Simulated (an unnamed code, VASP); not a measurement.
# Cross-check of NiO2 (1T-NiO2 bilayer, AA) between VASP and the unnamed code, part 2 of 2

Wanted: the spread between two codes on one cell, functional and k mesh. Of the first pair: The structure shown is the start of the unnamed-code relaxation below; VASP solves that cell, so the two are compared at the walk's first step.

VASP 6.6.1 and the unnamed code.

So far: The structure; the unnamed code: relaxation, PBE with D3(BJ); VASP: single point, PBE with D3(BJ), start cell, pair 1.

## 4. Differences

Known differences besides the potentials themselves: the unnamed code cuts the interaction across the vacuum, VASP repeats the sheet with a dipole correction (LDIPOL); the data sets hold 60 valence electrons in the unnamed code (on its default PAW (the set named soft_2) files) and 44 in VASP; the cutoff is 420 eV in the unnamed code and 520 eV in VASP. Total energies have different zeros and are not compared.

Forces (eV/Å; atoms numbered as in POSCAR):

```tsv
atom	unnamed code x, y, z	VASP x, y, z
O1	0.000, 0.000, -1.323	0.000, 0.000, -1.443
O2	0.000, 0.000, 1.311	0.000, 0.000, 1.432
O3	0.000, 0.000, -1.311	0.000, 0.000, -1.432
O4	0.000, 0.000, 1.323	0.000, 0.000, 1.443
Ni5	0.000, 0.000, 0.056	0.000, 0.000, 0.056
Ni6	0.000, 0.000, -0.056	0.000, 0.000, -0.056
```

The forces differ by 57 meV/Å r.m.s., which is 8.4 % of the r.m.s. force of 0.678 eV/Å (both taken over all components). Where the cell holds vacuum, a pressure given here is an average over it and none of the material.

## 5. The unnamed code: relaxation, PBE with D3(BJ)

This run makes the geometry at which the two programs are then compared.

The structure compared here is the end of the unnamed-code relaxation.

This is the run of step 2 again, met here at its other cell.

## 6. VASP: single point, PBE with D3(BJ), relaxed cell, pair 2

The same cell, functional, mesh and smearing now go to VASP, with its own data sets.

File INCAR:

```
SYSTEM = NiO2
PREC = Accurate
ENCUT = 520
EDIFF = 1E-06
NELM = 120
ISMEAR = -1
SIGMA = 0.05
LREAL = .FALSE.
ALGO = Normal
GGA = PE
IVDW = 12
NBANDS = 28
LASPH = .TRUE.
LORBIT = 11
LWAVE = .FALSE.
LCHARG = .FALSE.
ISIF = 2
LDIPOL = .TRUE.
IDIPOL = 3
DIPOL = 0.5 0.5 0.278
LVHAR = .TRUE.
GGA_COMPAT = .FALSE.
EFERMI = MIDGAP
NELMDL = -8
KPAR = 2
```

File POSCAR:

```
NiO2
1.0
    2.8122421152      0.0000000000      0.0000000000
   -1.4061210576      2.4354731133      0.0000000000
    0.0000000000      0.0000000000     37.5592767984
O Ni
4 2
Direct
    0.6666666667      0.3333333333      0.1933710681
    0.3333333333      0.6666666667      0.2436339184
    0.6666666667      0.3333333333      0.3122777012
    0.3333333333      0.6666666667      0.3625405515
    0.0000000000      0.0000000000      0.2185505151
    0.0000000000      0.0000000000      0.3373611046
```

File KPOINTS:

```
Automatic mesh
0
Gamma
12 12 1
0 0 0
```

Potentials, in the order of the species: O and Ni (PBE family, release 64).

Launch:

```sh
> mpirun -np 2 vasp_std
```

Numbers of over 12 decimals in the logs are rounded to 6 here.

Log:

```text
[... set-up lines as in an earlier step ...]
 entering main loop
       N       E                     dE             d eps       ncg     rms          rms(c)
DAV:   1     0.446421059492E+03    0.44642E+03   -0.18471E+04  1064   0.133E+03
DAV:   2     0.465583951408E+02   -0.39986E+03   -0.37380E+03  1368   0.331E+02
DAV:   3    -0.458349822405E+02   -0.92393E+02   -0.89277E+02  1332   0.175E+02
DAV:   4    -0.506394080426E+02   -0.48044E+01   -0.47540E+01  1188   0.459E+01
[...]
DAV:  25    -0.349129911209E+02   -0.33885E-05   -0.89163E-07   696   0.215E-02    0.213E-03
DAV:  26    -0.349129954213E+02   -0.43004E-05   -0.10316E-06   752   0.565E-03    0.490E-03
DAV:  27    -0.349129956225E+02   -0.20123E-06   -0.75814E-08   760   0.328E-03
   1 F= -.35691154E+02 E0= -.35691151E+02  d E =-.652462E-05
```

From OUTCAR (step 6):

```text
 Edisp (eV)   -0.77816

  Total       0.35015     0.35015     0.16815     0.00000    -0.00000     0.00000
  in kB       2.18080     2.18080     1.04723     0.00000    -0.00000     0.00000
  external pressure =        1.80 kB  Pullay stress =        0.00 kB

 POSITION                                       TOTAL-FORCE (eV/Angst)
 -----------------------------------------------------------------------------------
      1.40612      0.81182      7.26288         0.000000     -0.000000     -0.068365
     -0.00000      1.62365      9.15071        -0.000000      0.000000      0.070814
      1.40612      0.81182     11.72892         0.000000     -0.000000     -0.070814
     -0.00000      1.62365     13.61676         0.000000      0.000000      0.068365
      0.00000      0.00000      8.20860         0.000000      0.000000      0.001298
      0.00000      0.00000     12.67104        -0.000000     -0.000000     -0.001298
 -----------------------------------------------------------------------------------
    total drift:                               -0.000000     -0.000000     -0.000518

  FREE ENERGIE OF THE ION-ELECTRON SYSTEM (eV)
  ---------------------------------------------------
  free  energy   TOTEN  =       -35.6911538006 eV

  energy  without entropy=      -35.6911472759  energy(sigma->0) =      -35.69115054

[... 1 part as in an earlier step ...]

[... 2 further parts left out ...]
[key lines of the parts left out:]
E-fermi :  -4.8876
```

## 7. Side by side

What differs besides the data sets and the points named for the pairs above, as far as they apply: the data sets hold 60 valence electrons in the unnamed code (on its default PAW (the set named soft_2) files) and 44 in VASP. Total energies have different zeros and are not compared.

Compared:

```tsv
quantity	unnamed code	VASP	difference
gap on the k mesh (eV)	1.069	1.040	+0.029
```

Forces (eV/Å; atoms numbered as in POSCAR):

```tsv
atom	unnamed code x, y, z	VASP x, y, z
O1	0.000, 0.000, 0.000	0.000, 0.000, -0.068
O2	0.000, 0.000, 0.000	0.000, 0.000, 0.071
O3	0.000, 0.000, 0.000	0.000, 0.000, -0.071
O4	0.000, 0.000, 0.000	0.000, 0.000, 0.068
Ni5	0.000, 0.000, 0.000	0.000, 0.000, 0.001
Ni6	0.000, 0.000, 0.000	0.000, 0.000, -0.001
```

The forces differ by 33 meV/Å r.m.s., where the r.m.s. force is 0.000 eV/Å in the unnamed code and 0.033 eV/Å in VASP: the atoms lie near their places of rest in the unnamed code, so a percentage would say little (all taken over all components). A gap on the mesh is an upper bound, since the band edges may lie between its points. Where the cell holds vacuum, a pressure given here is an average over it and none of the material.

## 8. What came out

| Quantity | Value |
| --- | --- |
| r.m.s. force difference (single point, PBE with D3(BJ), start cell, pair 1) | 8.4 % of the r.m.s. force |
| r.m.s. force difference (single point, PBE with D3(BJ), relaxed cell, pair 2) | 33 meV/Å |

**Reading.** The r.m.s. force difference is 8.4 % of the r.m.s. force (single point, PBE with D3(BJ), start cell, pair 1), beyond the 3 % picked in this series as the mark of a large difference. The data sets hold unlike numbers of valence electrons (60 in the unnamed code and 44 in VASP), so part of the differences may come from the potentials. What causes the difference of the single point, PBE with D3(BJ), start cell, pair 1 pair stays open here. What causes the difference of the single point, PBE with D3(BJ), relaxed cell, pair 2 pair stays open here. How closely two codes agree says nothing of how well the functional describes the real material.

[Lines on the potential files, build, host, timing and source positions are cut from VASP's logs without a mark.]

[Logs are printed without paths, hosts, clocks, repeated set-up lines and the standing remarks that a program may print on its own settings, such as how far it seeks lower states.]

[Hosts, paths, dates, database ids (printed as entryN), source tags and the programs' standing remarks are cut or masked in the printed files.]

[VASP runs that did not converge can be left out without a line of their own.]
